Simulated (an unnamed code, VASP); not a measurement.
# TaInSe3: VASP beside the unnamed code, part 2 of 3

Aim: how closely do two programs agree when they are given the same cell, functional and k mesh? The cell is generated by rule, not measured, and may not be a known phase. The cell is taken from a series of runs on this material, whose earlier steps may have relaxed, scaled, displaced or heated it; both programs get it as it stands.

VASP 6.6.1 and the unnamed code.

So far: The structure; the unnamed code: zone-centre phonons, PBEsol.

### 3. VASP: zone-centre phonons, PBEsol

Level of this step: PBEsol; plane waves and PAW (In_d, Ta_pv, Se); invented cell (VASP).

The same cell, functional, mesh and smearing now go to VASP, with its own data sets.

Lines of VASP's logs that name or quote its potential files are left out.

The input, INCAR:

```
SYSTEM = TaInSe3
PREC = Accurate
ENCUT = 500
EDIFF = 1E-08
NELM = 120
ISMEAR = 1
SIGMA = 0.15
LREAL = .FALSE.
ALGO = Normal
GGA = PS
NBANDS = 27
LASPH = .TRUE.
LORBIT = 11
LWAVE = .FALSE.
LCHARG = .FALSE.
ISIF = 2
IBRION = 8
GGA_COMPAT = .FALSE.
KPAR = 2
```

The input, POSCAR:

```
TaInSe3
1.0
    5.0192521560      0.0000000000      0.0000000000
    0.0000000000      5.0192521560      0.0000000000
    0.0000000000      0.0000000000      5.0192521560
In Ta Se
1 1 3
Direct
    0.0000000000      0.0000000000      0.0000000000
    0.5000000000      0.5000000000      0.5000000000
    0.5000000000      0.5000000000      0.0000000000
    0.5000000000      0.0000000000      0.5000000000
    0.0000000000      0.5000000000      0.5000000000
```

The input, KPOINTS:

```
Automatic mesh
0
Gamma
6 6 6
0 0 0
```

The projector-augmented-wave data sets are In_d, Ta_pv and Se (PBE family, release 64).

Launch:

```sh
> mpirun -np 2 vasp_std
```

Output:

```text
[banner, memory and clock lines left out]
running    2 mpi-ranks, on    1 nodes
 distrk:  each k-point on    1 cores,    2 groups
 distr:  one band on    1 cores,    1 groups

 POSCAR found type information on POSCAR InTaSe
 POSCAR found :  3 types and       5 ions
|                                                                             |
|               ----> ADVICE to this user running VASP <----                  |
|                                                                             |
|     You enforced a specific xc type in the INCAR file but a different       |
|     [... a line on the potential file left out ...]
|     I HOPE YOU KNOW WHAT YOU ARE DOING!                                     |
|                                                                             |

 LDA part: xc-table for (Slater+PW92), standard interpolation
 POSCAR, INCAR and KPOINTS ok, starting setup
 FFT: planning ... GRIDC
 FFT: planning ... GRID_SOFT
 FFT: planning ... GRID
 WAVECAR not read
 entering main loop
       N       E                     dE             d eps       ncg     rms          rms(c)
DAV:   1     0.354845920270E+03    0.35485E+03   -0.19415E+04  1088   0.151E+03
DAV:   2     0.606559155593E+01   -0.34878E+03   -0.33946E+03  1178   0.379E+02
DAV:   3    -0.293404772968E+02   -0.35406E+02   -0.34160E+02  1412   0.117E+02
DAV:   4    -0.308822390610E+02   -0.15418E+01   -0.15293E+01  1281   0.247E+01
DAV:   5    -0.309355137510E+02   -0.53275E-01   -0.53203E-01  1711   0.466E+00    0.163E+01
DAV:   6    -0.290745088777E+02    0.18610E+01   -0.11936E+01  1229   0.174E+01    0.670E+00
DAV:   7    -0.288859393885E+02    0.18857E+00   -0.19030E+00  1355   0.714E+00    0.475E+00
DAV:   8    -0.288266295574E+02    0.59310E-01   -0.24517E-01  1357   0.328E+00    0.340E-01
DAV:   9    -0.288275775333E+02   -0.94798E-03   -0.18309E-02  1340   0.986E-01    0.244E-01
DAV:  10    -0.288274883590E+02    0.89174E-04   -0.87416E-04  1575   0.229E-01    0.185E-01
DAV:  11    -0.288275090310E+02   -0.20672E-04   -0.20057E-04  1297   0.829E-02    0.189E-02
DAV:  12    -0.288275118153E+02   -0.27843E-05   -0.28981E-05  1472   0.488E-02    0.138E-02
DAV:  13    -0.288275120074E+02   -0.19209E-06   -0.17408E-06  1402   0.954E-03    0.403E-03
DAV:  14    -0.288275120734E+02   -0.66053E-07   -0.58888E-07  1267   0.531E-03    0.806E-04
DAV:  15    -0.288275120349E+02    0.38531E-07   -0.64531E-08  1308   0.165E-03    0.322E-04
DAV:  16    -0.288275120254E+02    0.94510E-08   -0.11829E-08   715   0.692E-04
   1 F= -.28827512E+02 E0= -.28829791E+02  d E =0.683839E-02
 Linear response reoptimize wavefunctions to high precision
DAV:   1    -0.288275120252E+02    0.21282E-09   -0.16769E-09   728   0.376E-04
DAV:   2    -0.288275120251E+02    0.90949E-10   -0.32511E-10   642   0.137E-04
 Linear response DOF=           4
 Linear response progress:
  Degree of freedom:   1/  4
       N       E                     dE             d eps       ncg     rms          rms(c)
RMM:   1    -0.238022855956E+00   -0.23802E+00   -0.21068E-01  3024   0.267E+00
RMM:   2    -0.240351003280E+00   -0.23281E-02   -0.73903E-03  3327   0.468E-01    0.488E-02
RMM:   3    -0.240180181192E+00    0.17082E-03   -0.69133E-04  3535   0.128E-01    0.155E-02
RMM:   4    -0.240069505305E+00    0.11068E-03   -0.73742E-05  3755   0.384E-02    0.104E-02
RMM:   5    -0.240013819945E+00    0.55685E-04   -0.10397E-05  3612   0.146E-02    0.317E-03
RMM:   6    -0.240012937402E+00    0.88254E-06   -0.21706E-06  3920   0.592E-03    0.797E-04
RMM:   7    -0.240022541767E+00   -0.96044E-05   -0.49661E-07  3976   0.262E-03    0.413E-04
RMM:   8    -0.240024856276E+00   -0.23145E-05   -0.14391E-07  4020   0.119E-03    0.126E-04
RMM:   9    -0.240025550674E+00   -0.69440E-06   -0.81023E-08  4132   0.597E-04    0.546E-05
RMM:  10    -0.240025322561E+00    0.22811E-06   -0.18189E-08  4028   0.307E-04    0.283E-05
RMM:  11    -0.240025454614E+00   -0.13205E-06   -0.31435E-08  4230   0.181E-04    0.113E-05
RMM:  12    -0.240025382965E+00    0.71649E-07   -0.32980E-08  4041   0.120E-04    0.807E-06
RMM:  13    -0.240025447280E+00   -0.64315E-07   -0.29565E-08  4126   0.935E-05    0.443E-06
RMM:  14    -0.240025458469E+00   -0.11188E-07   -0.24485E-08  3768   0.777E-05    0.354E-06
RMM:  15    -0.240025496337E+00   -0.37868E-07   -0.21031E-08  3929   0.708E-05    0.124E-06
RMM:  16    -0.240025501499E+00   -0.51625E-08   -0.61090E-09  3385   0.663E-05    0.557E-07
 first order change of Fermi-energy   0.23128E-03
 force on displaced ion       1 direction 1 :   0.174   0.000  -0.000
 Linear response progress:
  Degree of freedom:   2/  4
       N       E                     dE             d eps       ncg     rms          rms(c)
RMM:   1    -0.171727217852E+00   -0.17173E+00    0.12245E+01  2660   0.198E+01
RMM:   2    -0.199771224638E+00   -0.28044E-01   -0.43015E-02  3465   0.116E+00    0.130E-01
RMM:   3    -0.199194174820E+00    0.57705E-03   -0.29905E-03  3989   0.224E-01    0.677E-02
RMM:   4    -0.198617704799E+00    0.57647E-03   -0.67463E-04  3908   0.106E-01    0.173E-02
RMM:   5    -0.198516450000E+00    0.10125E-03   -0.10380E-04  4385   0.366E-02    0.102E-02
RMM:   6    -0.198412433155E+00    0.10402E-03   -0.25282E-05  4141   0.149E-02    0.114E-03
RMM:   7    -0.198412437235E+00   -0.40799E-08   -0.59068E-06  4333   0.524E-03    0.676E-04
RMM:   8    -0.198415679718E+00   -0.32425E-05   -0.17225E-06  4361   0.217E-03    0.350E-04
RMM:   9    -0.198416947879E+00   -0.12682E-05   -0.13751E-06  4528   0.109E-03    0.187E-04
RMM:  10    -0.198417780616E+00   -0.83274E-06   -0.86146E-08  4378   0.634E-04    0.255E-05
RMM:  11    -0.198417926346E+00   -0.14573E-06   -0.57551E-07  4611   0.400E-04    0.130E-05
RMM:  12    -0.198417954930E+00   -0.28584E-07   -0.15859E-08  4557   0.296E-04    0.606E-06
RMM:  13    -0.198417989320E+00   -0.34391E-07   -0.45565E-07  4458   0.234E-04    0.383E-06
RMM:  14    -0.198417998119E+00   -0.87985E-08   -0.12491E-07  4318   0.198E-04    0.434E-06
RMM:  15    -0.198418012534E+00   -0.14416E-07   -0.68139E-08  4044   0.173E-04    0.367E-06
RMM:  16    -0.198418017760E+00   -0.52256E-08   -0.50569E-08  3827   0.158E-04    0.471E-06
 first order change of Fermi-energy  -0.25385E-02
 force on displaced ion       2 direction 1 :  -4.376   0.000  -0.000
 Linear response progress:
  Degree of freedom:   3/  4
       N       E                     dE             d eps       ncg     rms          rms(c)
RMM:   1    -0.893534150493E-01   -0.89353E-01    0.61950E-02  6953   0.100E+00
RMM:   2    -0.884060549635E-01    0.94736E-03   -0.45138E-03  6191   0.307E-01    0.312E-02
RMM:   3    -0.886187147240E-01   -0.21266E-03   -0.59491E-04  6110   0.107E-01    0.183E-02
RMM:   4    -0.888235209873E-01   -0.20481E-03   -0.91683E-05  6271   0.390E-02    0.650E-03
RMM:   5    -0.888531515731E-01   -0.29631E-04   -0.10877E-05  6686   0.131E-02    0.313E-03
RMM:   6    -0.888569034018E-01   -0.37518E-05   -0.12278E-06  6678   0.425E-03    0.969E-04
RMM:   7    -0.888565617845E-01    0.34162E-06   -0.16633E-07  6596   0.144E-03    0.269E-04
RMM:   8    -0.888568686623E-01   -0.30688E-06   -0.24452E-08  6812   0.517E-04    0.709E-05
RMM:   9    -0.888569677994E-01   -0.99137E-07   -0.58723E-09  6723   0.205E-04    0.266E-05
RMM:  10    -0.888569683906E-01   -0.59116E-09    0.16697E-08  6870   0.111E-04    0.933E-06
 first order change of Fermi-energy  -0.17314E-03
 force on displaced ion       3 direction 1 :  -1.221   0.000   0.000
 Linear response progress:
  Degree of freedom:   4/  4
       N       E                     dE             d eps       ncg     rms          rms(c)
RMM:   1    -0.949674353892E-01   -0.94967E-01    0.96445E-02  4385   0.129E+00
RMM:   2    -0.938204867326E-01    0.11469E-02   -0.63450E-03  3832   0.325E-01    0.156E-01
RMM:   3    -0.940465920697E-01   -0.22611E-03   -0.20766E-03  3599   0.195E-01    0.772E-02
RMM:   4    -0.945045009442E-01   -0.45791E-03   -0.59017E-04  3729   0.902E-02    0.259E-02
RMM:   5    -0.945996156315E-01   -0.95115E-04   -0.76136E-05  3790   0.448E-02    0.578E-03
RMM:   6    -0.946225883330E-01   -0.22973E-04   -0.13739E-05  3775   0.164E-02    0.385E-03
RMM:   7    -0.946264588192E-01   -0.38705E-05   -0.21267E-06  4104   0.687E-03    0.582E-04
RMM:   8    -0.946285032349E-01   -0.20444E-05   -0.36479E-07  4101   0.221E-03    0.298E-04
RMM:   9    -0.946303591924E-01   -0.18560E-05    0.10239E-08  4167   0.837E-04    0.915E-05
RMM:  10    -0.946302462196E-01    0.11297E-06   -0.43257E-08  4158   0.318E-04    0.285E-05
RMM:  11    -0.946302307161E-01    0.15504E-07   -0.39881E-09  4326   0.140E-04    0.120E-05
RMM:  12    -0.946302444629E-01   -0.13747E-07   -0.77034E-09  4320   0.817E-05    0.416E-06
RMM:  13    -0.946302461333E-01   -0.16704E-08   -0.80112E-08  4262   0.636E-05    0.267E-06
 first order change of Fermi-energy   0.15597E-02
 force on displaced ion       3 direction 3 :   0.000  -0.000 -12.022
 Linear response finished
```

(Part 2 of 3 ends here.)

[Lines on the potential files, build, host, timing and source positions are cut from VASP's logs without a mark.]

[Logs are printed without paths, hosts, clocks, repeated set-up lines and the standing remarks that a program may print on its own settings, such as how far it seeks lower states.]

[Hosts, paths, dates, database ids (printed as entryN), source tags and the programs' standing remarks are cut or masked in the printed files.]

[VASP runs that did not converge can be left out without a line of their own.]
